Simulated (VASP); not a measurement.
Level of theory: PBE GGA, VASP's PBE PAW potentials (set 64) (plane waves; VASP).

VASP ran on this input.

INCAR:
```
SYSTEM = Ir
PREC = Accurate
ENCUT = 400
EDIFF = 1E-8
NELM = 100
ALGO = Normal
LREAL = .FALSE.
LASPH = .TRUE.
ISMEAR = 1
SIGMA = 0.1
GGA = PE
LMAXMIX = 6
LWAVE = .FALSE.
LCHARG = .FALSE.
IBRION = 1
ISIF = 2
NSW = 30
EDIFFG = -0.001
```

### KPOINTS
```
Automatic mesh
0
gamma
  15 15 15
0 0 0
```

### POSCAR
```
Ir
1.0
  0.0000000000   1.9231187314   1.9231187314
  1.9231187314   0.0000000000   1.9231187314
  1.9231187314   1.9231187314   0.0000000000
Ir
1
Direct
  0.0000000000   0.0000000000   0.0000000000
```

POTCAR, in this order: Ir (PBE.64 set). Program: vasp_std.

What VASP printed:

File OUTCAR:
```
 ion  position               nearest neighbor table
   1  0.000  0.000  0.000-
  LATTYP: Found a face centered cubic cell.
 ALAT       =     3.8462374628
 Subroutine PRICEL returns:
 Original cell was already a primitive cell.
 Subroutine GETGRP returns: Found 48 space group operations
The static configuration has the point symmetry O_h .
The dynamic configuration has the point symmetry O_h .
 Subroutine INISYM returns: Found 48 space group operations
 Subroutine IBZKPT returns following result:
 Found    120 irreducible k-points:

 Following reciprocal coordinates:
            Coordinates               Weight
  0.000000  0.000000  0.000000      1.000000
  0.066667  0.000000  0.000000      8.000000
  0.133333  0.000000  0.000000      8.000000
  0.200000  0.000000  0.000000      8.000000
  0.266667  0.000000  0.000000      8.000000
  0.333333  0.000000  0.000000      8.000000
  0.400000  0.000000  0.000000      8.000000
  0.466667  0.000000  0.000000      8.000000
  0.066667  0.066667  0.000000      6.000000
  0.133333  0.066667  0.000000     24.000000
  0.200000  0.066667  0.000000     24.000000
  0.266667  0.066667  0.000000     24.000000
  0.333333  0.066667  0.000000     24.000000
  0.400000  0.066667  0.000000     24.000000
  0.466667  0.066667  0.000000     24.000000
 -0.466667  0.066667  0.000000     24.000000
 -0.400000  0.066667  0.000000     24.000000
 -0.333333  0.066667  0.000000     24.000000
 -0.266667  0.066667  0.000000     24.000000
 -0.200000  0.066667  0.000000     24.000000
 -0.133333  0.066667  0.000000     24.000000
 -0.066667  0.066667  0.000000     12.000000
  0.133333  0.133333  0.000000      6.000000
  0.200000  0.133333  0.000000     24.000000
  0.266667  0.133333  0.000000     24.000000
  0.333333  0.133333  0.000000     24.000000
  0.400000  0.133333  0.000000     24.000000
  0.466667  0.133333  0.000000     24.000000
 -0.466667  0.133333  0.000000     24.000000
 -0.400000  0.133333  0.000000     24.000000
 -0.333333  0.133333  0.000000     24.000000
 -0.266667  0.133333  0.000000     24.000000
 -0.200000  0.133333  0.000000     24.000000
 -0.133333  0.133333  0.000000     12.000000
  0.200000  0.200000  0.000000      6.000000
  0.266667  0.200000  0.000000     24.000000
  0.333333  0.200000  0.000000     24.000000
  0.400000  0.200000  0.000000     24.000000
  0.466667  0.200000  0.000000     24.000000
 -0.466667  0.200000  0.000000     24.000000
   k-points           NKPTS =    120   k-points in BZ     NKDIM =    120   number of bands    NBANDS=      8
   number of dos      NEDOS =    301   number of ions     NIONS =      1
   total plane-waves  NPLWV =   5832
   dimension x,y,z NGX =    18 NGY =   18 NGZ =   18
   dimension x,y,z NGXF=    36 NGYF=   36 NGZF=   36
   ions per type =               1
   PREC   = accura    normal or accurate (medium, high low for compatibility)
   ISTART =      0    job   : 0-new  1-cont  2-samecut
   ICHARG =      2    charge: 1-file 2-atom 10-const
   ISPIN  =      1    spin polarized calculation?
   LNONCOLLINEAR =      F non collinear calculations
   LSORBIT =      F    spin-orbit coupling
   INIWAV =      1    electr: 0-lowe 1-rand  2-diag
   ENCUT  =  400.0 eV  29.40 Ry    5.42 a.u.   4.44  4.44  4.44*2*pi/ulx,y,z
   NELM   =    100;   NELMIN=  2; NELMDL= -5     # of ELM steps
   EDIFF  = 0.1E-07   stopping-criterion for ELM
   LREAL  =      F    real-space projection
   NLSPLINE    = F    spline interpolate recip. space projectors
   LMAXMIX     =    6 max onsite mixed and CHGCAR
   VOSKOWN=      0    Vosko Wilk Nusair interpolation
...
```

**OSZICAR**
```
       N       E                     dE             d eps       ncg     rms          rms(c)
DAV:   1     0.307566093425E+02    0.30757E+02   -0.38591E+03  2136   0.817E+02
DAV:   2    -0.892931219591E+01   -0.39686E+02   -0.37588E+02  1936   0.180E+02
DAV:   3    -0.940495269462E+01   -0.47564E+00   -0.47523E+00  2952   0.263E+01
DAV:   4    -0.940665021509E+01   -0.16975E-02   -0.16974E-02  2344   0.103E+00
DAV:   5    -0.940666305004E+01   -0.12835E-04   -0.12835E-04  2920   0.574E-02    0.150E+01
DAV:   6    -0.894297039448E+01    0.46369E+00   -0.96472E-01  2208   0.136E+01    0.618E+00
DAV:   7    -0.885455204680E+01    0.88418E-01   -0.31860E-01  2480   0.729E+00    0.154E+00
DAV:   8    -0.884952935980E+01    0.50227E-02   -0.18715E-03  2112   0.664E-01    0.673E-01
DAV:   9    -0.884815826558E+01    0.13711E-02   -0.11116E-03  2488   0.544E-01    0.115E-02
DAV:  10    -0.884816447671E+01   -0.62111E-05   -0.46541E-06  2632   0.221E-02    0.749E-03
DAV:  11    -0.884816491289E+01   -0.43618E-06   -0.26880E-07  2680   0.558E-03    0.671E-04
DAV:  12    -0.884816482746E+01    0.85433E-07   -0.70132E-09  1968   0.107E-03    0.850E-05
DAV:  13    -0.884816482023E+01    0.72296E-08   -0.22063E-10  1272   0.126E-04
   1 F= -.88481648E+01 E0= -.88480458E+01  d E =-.884816E+01
```

OUTCAR:
```
------------------------ aborting loop because EDIFF is reached ----------------------------------------
  FORCE on cell =-STRESS in cart. coord.  units (eV):
  Direction    XX          YY          ZZ          XY          YZ          ZX
  --------------------------------------------------------------------------------------
  Total        0.6590790      0.6590790      0.6590790     -0.0000000      0.0000000     -0.0000000
  in kB       74.2334654     74.2334654     74.2334654     -0.0000000      0.0000000     -0.0000000
  external PRESSURE =      74.2334654 kB  Pullay stress =       0.0000000 kB
  volume of cell :       14.22
      direct lattice vectors                 reciprocal lattice vectors
     0.000000000  1.923118731  1.923118731    -0.259994348  0.259994348  0.259994348
     1.923118731  0.000000000  1.923118731     0.259994348 -0.259994348  0.259994348
     1.923118731  1.923118731  0.000000000     0.259994348  0.259994348 -0.259994348
 POSITION                                       TOTAL-FORCE (eV/Angst)
 -----------------------------------------------------------------------------------
      0.00000      0.00000      0.00000         0.000000      0.000000      0.000000
 -----------------------------------------------------------------------------------
    total drift:                               -0.000000      0.000000     -0.000000
  FREE ENERGIE OF THE ION-ELECTRON SYSTEM (eV)
  ---------------------------------------------------
  free  energy   TOTEN  =        -8.8481648202 eV

  energy  without entropy=       -8.8478076694  energy(sigma->0) =       -8.84804577

 reached required accuracy - stopping structural energy minimisation
```
(Selected blocks of OUTCAR.)

The compound is Ir in the fcc structure. This cell is one point of a volume scan, at 0.98 of the reference volume. The start is the result of an earlier pass.
